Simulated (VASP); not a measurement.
Output of a VASP run:

File OSZICAR:
```
       N       E                     dE             d eps       ncg     rms          rms(c)
DAV:   1     0.879988639469E+03    0.87999E+03   -0.55611E+04  3078   0.176E+03
DAV:   2    -0.157609295059E+03   -0.10376E+04   -0.10042E+04  3769   0.494E+02
DAV:   3    -0.239108805314E+03   -0.81500E+02   -0.81107E+02  4148   0.130E+02
DAV:   4    -0.246617696515E+03   -0.75089E+01   -0.75013E+01  5172   0.303E+01
DAV:   5    -0.246942609067E+03   -0.32491E+00   -0.32488E+00  3980   0.493E+00    0.543E+01
DAV:   6    -0.192900963403E+03    0.54042E+02   -0.87538E+01  3939   0.488E+01    0.204E+01
DAV:   7    -0.181275266444E+03    0.11626E+02   -0.72889E+00  3940   0.146E+01    0.623E+00
DAV:   8    -0.193262652294E+03   -0.11987E+02   -0.45922E+00  3411   0.118E+01    0.395E+00
DAV:   9    -0.183501448610E+03    0.97612E+01   -0.25344E+00  3165   0.948E+00    0.580E-01
DAV:  10    -0.183605783362E+03   -0.10433E+00   -0.74556E-01  3731   0.442E+00    0.101E+00
DAV:  11    -0.183303675225E+03    0.30211E+00   -0.46914E-02  4195   0.133E+00    0.897E-01
DAV:  12    -0.183807433397E+03   -0.50376E+00   -0.20335E-01  3255   0.304E+00    0.347E-01
DAV:  13    -0.183837604758E+03   -0.30171E-01   -0.51687E-02  3932   0.134E+00    0.303E-01
DAV:  14    -0.183872746789E+03   -0.35142E-01   -0.10276E-02  3435   0.657E-01    0.183E-01
DAV:  15    -0.183882505626E+03   -0.97588E-02   -0.17205E-03  3572   0.275E-01    0.128E-01
DAV:  16    -0.183883496697E+03   -0.99107E-03   -0.40273E-04  4211   0.123E-01    0.105E-01
DAV:  17    -0.183889618976E+03   -0.61223E-02   -0.32859E-03  3628   0.363E-01    0.727E-02
DAV:  18    -0.183889803889E+03   -0.18491E-03   -0.26662E-04  4404   0.894E-02    0.614E-02
DAV:  19    -0.183891012337E+03   -0.12084E-02   -0.24879E-04  3316   0.977E-02    0.315E-02
DAV:  20    -0.183891586079E+03   -0.57374E-03   -0.19616E-04  3180   0.916E-02    0.104E-02
DAV:  21    -0.183891608602E+03   -0.22523E-04   -0.24729E-05  4124   0.252E-02    0.229E-03
DAV:  22    -0.183891610331E+03   -0.17288E-05   -0.31859E-06  3580   0.991E-03    0.354E-03
DAV:  23    -0.183891611008E+03   -0.67679E-06   -0.11050E-06  3076   0.537E-03    0.145E-03
DAV:  24    -0.183891610956E+03    0.51525E-07   -0.31934E-07  2796   0.309E-03
   1 F= -.18389161E+03 E0= -.18389161E+03  d E =0.000000E+00
       N       E                     dE             ncg
       N       E                     dE             ncg
       N       E                     dE             ncg
```

File OUTCAR:
```
------------------------ aborting loop because EDIFF is reached ----------------------------------------
  FORCE on cell =-STRESS in cart. coord.  units (eV):
  Direction    XX          YY          ZZ          XY          YZ          ZX
  --------------------------------------------------------------------------------------
  Total        0.0112179     -0.0485416     -0.1051654      0.0000000      0.0000000      0.0000000
  in kB        0.1312822     -0.5680794     -1.2307441      0.0000000      0.0000000      0.0000000
  external PRESSURE =      -0.5558471 kB  Pullay stress =       0.0000000 kB
  volume of cell :      136.90
      direct lattice vectors                 reciprocal lattice vectors
     5.285138637  0.000000000  0.000000000     0.189209795  0.000000000  0.000000000
     0.000000000  5.076615495  0.000000000     0.000000000  0.196981631  0.000000000
     0.000000000  0.000000000  5.102525800     0.000000000  0.000000000  0.195981371
 POSITION                                       TOTAL-FORCE (eV/Angst)
 -----------------------------------------------------------------------------------
      0.16057      3.72361      3.82102         0.009517     -0.000001     -0.004173
      5.12457      1.35300      1.26976        -0.009517      0.000001     -0.004173
      2.48200      3.72361      1.26976        -0.009517     -0.000001     -0.004173
      2.80314      1.35300      3.82102         0.009517      0.000001     -0.004173
      1.21697      2.35107      2.55391        -0.010418      0.015781     -0.003369
      4.06817      2.72554      0.00264         0.010418     -0.015781     -0.003369
      1.42560      2.35107      0.00264         0.010418      0.015781     -0.003369
      3.85954      2.72554      2.55391        -0.010418     -0.015781     -0.003369
      1.93169      4.73231      3.09541         0.001850     -0.005404      0.007543
      3.35345      0.34430      0.54415        -0.001850      0.005404      0.007543
      0.71088      4.73231      0.54415        -0.001850     -0.005404      0.007543
      4.57426      0.34430      3.09541         0.001850      0.005404      0.007543
 -----------------------------------------------------------------------------------
    total drift:                               -0.000000      0.000000     -0.000493
  FREE ENERGIE OF THE ION-ELECTRON SYSTEM (eV)
  ---------------------------------------------------
  free  energy   TOTEN  =      -183.8916109563 eV

  energy  without entropy=     -183.8916109563  energy(sigma->0) =     -183.89161096

 total charge

# of ion       s       p       d       tot
------------------------------------------
    1        2.172   6.056   1.307   9.535
    2        2.172   6.056   1.307   9.535
    3        2.172   6.056   1.307   9.535
    4        2.172   6.056   1.307   9.535
    5        1.568   3.567   0.000   5.134
    6        1.568   3.567   0.000   5.134
    7        1.568   3.567   0.000   5.134
    8        1.568   3.567   0.000   5.134
    9        1.570   3.552   0.000   5.122
   10        1.570   3.552   0.000   5.122
   11        1.570   3.552   0.000   5.122
   12        1.570   3.552   0.000   5.122
--------------------------------------------------
tot         21.237  52.697   5.230  79.164
```
(Selected blocks of OUTCAR.)

**POSCAR**
```
ZrO2
1
    5.2851386372     0.0000000000     0.0000000000
    0.0000000000     5.0766154945     0.0000000000
    0.0000000000     0.0000000000     5.1025257995
Zr O
4 8
Direct
  0.0303816614   0.7334837020   0.7488488664
  0.9696183386   0.2665162980   0.2488488664
  0.4696183386   0.7334837020   0.2488488664
  0.5303816614   0.2665162980   0.7488488664
  0.2302621740   0.4631178791   0.5005179963
  0.7697378260   0.5368821209   0.0005179963
  0.2697378260   0.4631178791   0.0005179963
  0.7302621740   0.5368821209   0.5005179963
  0.3654942426   0.9321785632   0.6066431374
  0.6345057574   0.0678214368   0.1066431374
  0.1345057574   0.9321785632   0.1066431374
  0.8654942426   0.0678214368   0.6066431374
```

Problem. Reconstruct the remaining input files.

Solution. One answer among several that fit: the input of the run itself, r2SCAN meta-GGA, plane waves, VASP's PBE PAW potentials (set 64).

### KPOINTS
```
Automatic mesh
0
Gamma
5 5 5
0 0 0
```

KPOINTS_OPT:
```
k-points along high-symmetry lines
5
Line-mode
Reciprocal
  0.000000   0.000000   0.000000 ! GAMMA
  0.500000   0.000000   0.000000 ! X

  0.500000   0.000000   0.000000 ! X
  0.500000   0.500000   0.000000 ! S

  0.500000   0.500000   0.000000 ! S
  0.000000   0.500000   0.000000 ! Y

  0.000000   0.500000   0.000000 ! Y
  0.000000   0.000000   0.000000 ! GAMMA

  0.000000   0.000000   0.000000 ! GAMMA
  0.000000   0.000000   0.500000 ! Z

  0.000000   0.000000   0.500000 ! Z
  0.500000   0.000000   0.500000 ! U

  0.500000   0.000000   0.500000 ! U
  0.500000   0.500000   0.500000 ! R

  0.500000   0.500000   0.500000 ! R
  0.000000   0.500000   0.500000 ! T

  0.000000   0.500000   0.500000 ! T
  0.000000   0.000000   0.500000 ! Z

  0.500000   0.000000   0.000000 ! X
  0.500000   0.000000   0.500000 ! U

  0.000000   0.500000   0.000000 ! Y
  0.000000   0.500000   0.500000 ! T

  0.500000   0.500000   0.000000 ! S
  0.500000   0.500000   0.500000 ! R
```

INCAR:
```
# general
SYSTEM  = ZrO2
PREC    = Accurate
ENCUT   = 520   # plane-wave cut-off (eV)
LREAL   = .FALSE.   # projection in real space or not
LASPH   = .TRUE.   # aspherical one-centre terms

# electronic loop
EDIFF   = 1E-7
NELM    = 100
ALGO    = Normal
LMAXMIX = 4   # l cut-off of mixed one-centre charges
LMIXTAU = .TRUE.

# smearing
ISMEAR  = -5   # tetrahedra, Bloechl

# functional
METAGGA = R2SCAN

# ions
ISIF    = 2   # forces and stress, cell fixed

# output
LWAVE   = .FALSE.
LCHARG  = .FALSE.
LORBIT  = 11
NEDOS   = 601   # DOS grid

# other
LEFG    = .TRUE.
```

POTCAR, in this order: Zr_sv O (PBE.64 set). Program: vasp_std.

The structure comes from a computed database's ZrO2 entry (Pca2_1); how it stands against other phases isn't given here. It was relaxed first.
